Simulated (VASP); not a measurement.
# Zr2CO2 in VASP: single point with r2SCAN+rVV10

Aim: the single point of Zr2CO2 with r2SCAN+rVV10.

All numbers are computed with VASP 6.6.1; they aren't measurements. Logs are shortened: lines on timing, memory, paths and dates and some standing lists are left out, and cuts for length are marked.

## 1. The structure

The cell holds a slab with vacuum, 5 atoms: a = 3.234 Å, b = 3.234 Å, c = 25.920 Å, α = 90.00°, β = 90.00°, γ = 120.00°.

The cell was built by a generator and needn't be a form met in nature.

## 2. Single point, r2SCAN+rVV10

Input file POSCAR:

```
Zr2CO2
1.0
    3.2341236235      0.0000000000      0.0000000000
   -1.6170618117      2.8008332169      0.0000000000
    0.0000000000      0.0000000000     25.9200000000
O Zr C
2 2 1
Direct
    0.6666666667      0.3333333333      0.5340706746
    0.3333333333      0.6666666667      0.7151046650
    0.3333333333      0.6666666667      0.5702951112
    0.6666666667      0.3333333333      0.6788246735
    0.0000000000      0.0000000000      0.6245522415
```

Input file INCAR.step1:

```
SYSTEM = Zr2CO2
  PREC = Accurate
  ENCUT = 520
  ISMEAR = 0
  SIGMA = 0.04
  LREAL = .False.
  LASPH = .True.
  NELM = 100
  LDIPOL = .True.
  IDIPOL = 3
  DIPOL = 0.5 0.5 0.625
  NBANDS = 28
  GGA = PE
  ALGO = Normal
  EDIFF = 1E-4
  LWAVE = .True.
  LCHARG = .False.
```

Input file INCAR.step2:

```
SYSTEM = Zr2CO2
  PREC = Accurate
  ENCUT = 520
  EDIFF = 1E-6
  ISMEAR = 0
  SIGMA = 0.04
  LREAL = .False.
  LASPH = .True.
  NELM = 100
  ALGO = Normal
  ISIF = 2
  LWAVE = .False.
  LCHARG = .False.
  LDIPOL = .True.
  IDIPOL = 3
  DIPOL = 0.5 0.5 0.625
  METAGGA = R2SCAN
  LMIXTAU = .True.
  LUSE_VDW = .True.
  IVDW_NL = 2
  BPARAM = 11.95
  CPARAM = 0.0093
  NBANDS = 28
  ISTART = 1
```

Input file KPOINTS:

```
Automatic mesh
0
Gamma
  12 12 1
  0 0 0
```

Potentials or basis: VASP PAW PBE potentials, release 64 (O, Zr_sv, C).

Launch:

```
$ cat potpaw_PBE.64/O/POTCAR potpaw_PBE.64/Zr_sv/POTCAR potpaw_PBE.64/C/POTCAR > POTCAR
$ cp INCAR.step1 INCAR
$ mpirun -np 1 vasp_std > vasp.out
$ cp INCAR.step2 INCAR
$ mpirun -np 1 vasp_std > vasp.out
```

OUTCAR:

```text
SYSTEM = Zr2CO2
   PREC = Accurate
   ENCUT = 520
   EDIFF = 1E-6
   ISMEAR = 0
   LREAL = .False.
   LASPH = .True.
   NELM = 100
   ISIF = 2
   METAGGA = R2SCAN
   IVDW_NL = 2
   BPARAM = 11.95
   ISTART = 1

 ion  position               nearest neighbor table
   1  0.667  0.333  0.534-   3 2.09   3 2.09   3 2.09
   2  0.333  0.667  0.715-   4 2.09   4 2.09   4 2.09
   3  0.333  0.667  0.570-   1 2.09   1 2.09   1 2.09   5 2.34   5 2.34   5 2.34   4 3.38   4 3.38
                             4 3.38
   4  0.667  0.333  0.679-   2 2.09   2 2.09   2 2.09   5 2.34   5 2.34   5 2.34   3 3.38   3 3.38
                             3 3.38
   5  0.000  0.000  0.625-   3 2.34   3 2.34   3 2.34   4 2.34   4 2.34   4 2.34

  LATTYP: Found a hexagonal cell.
 ALAT       =     3.2341236235
 C/A-ratio  =     8.0145359354

  Lattice vectors:

 A1 = (   3.2341236235,   0.0000000000,   0.0000000000)
 A2 = (  -1.6170618117,   2.8008332169,   0.0000000000)
 A3 = (   0.0000000000,   0.0000000000,  25.9200000000)

Analysis of symmetry for initial positions (statically):
=====================================================================
 Subroutine PRICEL returns:
 Original cell was already a primitive cell.

 Routine SETGRP: Setting up the symmetry group for a
 hexagonal supercell.

 Subroutine GETGRP returns: Found  6 space group operations
 (whereof  6 operations were pure point group operations)
 out of a pool of 24 trial point group operations.

The static configuration has the point symmetry C_3v.

Analysis of symmetry for dynamics (positions and initial velocities):
=====================================================================
 Subroutine PRICEL returns:
 Original cell was already a primitive cell.

 Routine SETGRP: Setting up the symmetry group for a
 hexagonal supercell.

 Subroutine GETGRP returns: Found  6 space group operations
 (whereof  6 operations were pure point group operations)
 out of a pool of 24 trial point group operations.

The dynamic configuration has the point symmetry C_3v.

 Subroutine INISYM returns: Found  6 space group operations
 (whereof  6 operations are pure point group operations),
 and found     1 'primitive' translations

----------------------------------------------------------------------------------------

                                     Primitive cell

  volume of cell :     234.7896

  direct lattice vectors                    reciprocal lattice vectors
     3.234123623  0.000000000  0.000000000     0.309202775  0.178518306  0.000000000
    -1.617061812  2.800833217  0.000000000     0.000000000  0.357036611  0.000000000
     0.000000000  0.000000000 25.920000000     0.000000000  0.000000000  0.038580247

  length of vectors
     3.234123623  3.234123623 25.920000000     0.357036611  0.357036611  0.038580247

  position of ions in fractional coordinates (direct lattice)
     0.666666667  0.333333333  0.534070675
     0.333333333  0.666666667  0.715104665
     0.333333333  0.666666667  0.570295111
     0.666666667  0.333333333  0.678824674
     0.000000000  0.000000000  0.624552241

  ion indices of the primitive-cell ions
   primitive index   ion index
                 1           1
                 2           2
                 3           3
                 4           4
                 5           5

----------------------------------------------------------------------------------------

 KPOINTS: Automatic mesh

Automatic generation of k-mesh.
 Grid dimensions read from file:
 generate k-points for:   12   12    1

 Generating k-lattice:

  Cartesian coordinates                     Fractional coordinates (reciprocal lattice)
     0.025766898  0.014876525  0.000000000     0.083333333  0.000000000  0.000000000
     0.000000000  0.029753051  0.000000000     0.000000000  0.083333333  0.000000000
     0.000000000  0.000000000  0.038580247     0.000000000  0.000000000  1.000000000

  Length of vectors
     0.029753051  0.029753051  0.038580247

  Shift w.r.t. Gamma in fractional coordinates (k-lattice)
     0.000000000  0.000000000  0.000000000

 Subroutine IBZKPT returns following result:
 ===========================================

 Found     19 irreducible k-points:

 Following reciprocal coordinates:
            Coordinates               Weight
  0.000000  0.000000  0.000000      1.000000
  0.083333  0.000000  0.000000      6.000000
  0.166667  0.000000  0.000000      6.000000
  0.250000  0.000000  0.000000      6.000000
  0.333333  0.000000  0.000000      6.000000
  0.416667  0.000000  0.000000      6.000000
[... 11 lines left out ...]
  0.333333  0.250000  0.000000     12.000000
  0.333333  0.333333  0.000000      2.000000
   k-points           NKPTS =     19   k-points in BZ     NKDIM =     19   number of bands    NBANDS=     28
   number of dos      NEDOS =    301   number of ions     NIONS =      5
   total plane-waves  NPLWV = 112896
   dimension x,y,z NGX =    24 NGY =   24 NGZ =  196
   dimension x,y,z NGXF=    48 NGYF=   48 NGZF=  392
   ions per type =               2   2   1
   NGX,Y,Z   is equivalent  to a cutoff of  12.34, 12.34, 12.57 a.u.
   NGXF,Y,Z  is equivalent  to a cutoff of  24.67, 24.67, 25.14 a.u.
 SYSTEM =  Zr2CO2
   PREC   = accura    normal or accurate (medium, high low for compatibility)
   ISTART =      1    job   : 0-new  1-cont  2-samecut
   ICHARG =      0    charge: 1-file 2-atom 10-const
   ISPIN  =      1    spin polarized calculation?
   LNONCOLLINEAR =      F non collinear calculations
   LSORBIT =      F    spin-orbit coupling
   LASPH  =      T    aspherical Exc in radial PAW
   ENCUT  =  520.0 eV  38.22 Ry    6.18 a.u.   6.01  6.01 48.19*2*pi/ulx,y,z
   NELM   =    100;   NELMIN=  2; NELMDL=  0     # of ELM steps
   EDIFF  = 0.1E-05   stopping-criterion for ELM
   LREAL  =      F    real-space projection
   EDIFFG = 0.1E-04   stopping-criterion for IOM
   NSW    =      0    number of steps for IOM
   IBRION =     -1    ionic relax: 0-MD 1-quasi-New 2-CG
   NFREE  =      0    steps in history (QN), initial steepest desc. (CG)
   ISIF   =      2    stress and relaxation
   ISYM   =      2    0-nonsym 1-usesym 2-fastsym
   POTIM  = 0.5000    time-step for ionic-motion
   TEBEG  =    0.0;   TEEND  =   0.0 temperature during run
   PSTRESS=    0.0 pullay stress
   NELECT =      40.0000    total number of electrons
   NUPDOWN=      -1.0000    fix difference up-down
   EMIN   =  10.00;   EMAX   =-10.00  energy-range for DOS
   EFERMI =   0.00;   METHOD = LEGACY
   ISMEAR =     0;   SIGMA  =   0.04  broadening in eV -4-tet -1-fermi 0-gaus
   EFERMI_NEDOS =   21; number of points for ismear=-14 and -15
   IALGO  =     38    algorithm
   IMIX   =      4    mixing-type and parameters
     AMIX     =   0.40;   BMIX     =  1.00
     AMIX_MAG =   1.60;   BMIX_MAG =  1.00
  volume/ion in A,a.u.               =      46.96       316.89
  Fermi-wavevector in a.u.,A,eV,Ry     =   0.907546  1.715013 11.206294  0.823639
  Thomas-Fermi vector in A             =   2.031366
   LORBIT       =      0    0 simple, 1 ext, 2 COOP (PROOUT), +10 PAW based schemes
   METAGGA = R2SCAN    functional components
   LHFCALC =     F    Hartree Fock is set to
   AEXX    =    0.0000 exact exchange contribution
   IVDW_NL    =     2    kernel type
   BPARAM     =11.9500
   IVDW    =     0    specifies the selected vdW correction
   LEPSILON=     F    determine dielectric tensor
   LRPA    =     F    only Hartree local field effects (RPA)
 non-spin polarized calculation
 Gauss-broadening in eV      SIGMA  =   0.04
  energy-cutoff  :      520.00
  volume of cell :      234.79
 maximum number of plane-waves:      6426
   NGX = 13   NGY = 13   NGZ = 97

 dipolmoment           0.000000      0.000000     -0.000188 electrons x Angstroem

 number of electron      40.0000010 magnetization

 dipolmoment           0.000000      0.000000      0.000556 electrons x Angstroem

 Free energy of the ion-electron system (eV)
  ---------------------------------------------------
  ext. energy  EPLUGINS =         0.00000000
  ---------------------------------------------------
  free energy    TOTEN  =       -78.50770005 eV

  energy without entropy =      -78.50770005  energy(sigma->0) =      -78.50770005

 E-fermi :  -1.7043     XC(G=0):  -3.5421

 val. band max:       -1.9581650818   @ k =   0.0000   0.0000   0.0000
 cond. band min:      -0.8906394384   @ k =   0.5000   0.0000   0.0000
 fundamental gap:      1.0675256434
 Fermi energy:        -1.7043428045

 k-point     1 :       0.0000    0.0000    0.0000
  band No.  band energies     occupation
      1     -52.3088      2.00000
      2     -52.2653      2.00000
      3     -30.0739      2.00000
      4     -29.6936      2.00000
      5     -29.3140      2.00000
      6     -29.3140      2.00000
[... 20 lines left out ...]
     27       3.0272      0.00000
     28       3.5217      0.00000

 k-point     2 :       0.0833    0.0000    0.0000
  band No.  band energies     occupation
      1     -52.3009      2.00000
      2     -52.2587      2.00000
      3     -30.0508      2.00000
      4     -29.7061      2.00000
      5     -29.3793      2.00000
      6     -29.3650      2.00000
[... 20 lines left out ...]
     27       3.1929      0.00000
     28       3.4513      0.00000

 k-point     3 :       0.1667    0.0000    0.0000
  band No.  band energies     occupation
      1     -52.2792      2.00000
      2     -52.2408      2.00000
      3     -29.9870      2.00000
      4     -29.7932      2.00000
      5     -29.5980      2.00000
      6     -29.4684      2.00000
[... 461 lines left out ...]
      3     -30.3237      2.00000
      4     -30.2852      2.00000
      5     -29.8647      2.00000
      6     -29.7539      2.00000
[... 20 lines left out ...]
     27       4.7576      0.00000
     28       5.7167      0.00000

 k-point    19 :       0.3333    0.3333    0.0000
  band No.  band energies     occupation
      1     -52.1641      2.00000
      2     -52.1640      2.00000
      3     -30.2701      2.00000
      4     -30.2675      2.00000
      5     -29.9579      2.00000
      6     -29.8250      2.00000
[... 20 lines left out ...]
     27       5.2624      0.00000
     28       5.2633      0.00000

------------------------ aborting loop because EDIFF is reached ----------------------------------------

 vacuum level on the upper side and lower side of the slab       (xc-potential included)         0.039         0.022

  FORCE on cell =-STRESS in cart. coord.  units (eV):
  Direction    XX          YY          ZZ          XY          YZ          ZX
  --------------------------------------------------------------------------------------
  -------------------------------------------------------------------------------------
  Total        4.4603961      4.4603961      0.1189969      0.0000000     -0.0000000      0.0000000
  in kB       30.4372318     30.4372318      0.8120212      0.0000000     -0.0000000      0.0000000
  external PRESSURE =      20.5621616 kB  Pullay stress =       0.0000000 kB

 VOLUME and BASIS-vectors are now :
 -----------------------------------------------------------------------------
  energy-cutoff  :      520.00
  volume of cell :      234.79
      direct lattice vectors                 reciprocal lattice vectors
     3.234123623  0.000000000  0.000000000     0.309202775  0.178518306  0.000000000
    -1.617061812  2.800833217  0.000000000     0.000000000  0.357036611  0.000000000
     0.000000000  0.000000000 25.920000000     0.000000000  0.000000000  0.038580247

 POSITION                                       TOTAL-FORCE (eV/Angst)
 -----------------------------------------------------------------------------------
      1.61706      0.93361     13.84311         0.000000     -0.000000     -0.066134
     -0.00000      1.86722     18.53551        -0.000000      0.000000      0.040764
     -0.00000      1.86722     14.78205        -0.000000      0.000000      0.034689
      1.61706      0.93361     17.59514         0.000000      0.000000     -0.016621
      0.00000      0.00000     16.18839        -0.000000     -0.000000      0.007303
 -----------------------------------------------------------------------------------
    total drift:                               -0.000000      0.000000     -0.004619

  FREE ENERGIE OF THE ION-ELECTRON SYSTEM (eV)
  ---------------------------------------------------
  free  energy   TOTEN  =       -78.5077000536 eV

  energy  without entropy=      -78.5077000536  energy(sigma->0) =      -78.50770005

 vacuum level on the upper side and lower side of the slab         3.686         3.674
```

Run time: 7.8 min. Hardware: 1 thread of Intel Xeon 6975P-C (Granite Rapids), shared host; peak memory 0.82 GiB.

What came out:

```
Free energy            : -78.5077 eV
Largest force          : 0.066 eV/Å
Band gap on the k mesh : 1.07 eV, indirect (least direct gap 2.07 eV)
```

Forces on the atoms (eV/Å):
```
O    0.000  0.000 -0.066
O    0.000  0.000  0.041
Zr   0.000  0.000  0.035
Zr   0.000  0.000 -0.017
C    0.000  0.000  0.007
```

Caveat: the PAW data sets were made with another functional, which shifts forces and pressure a little.
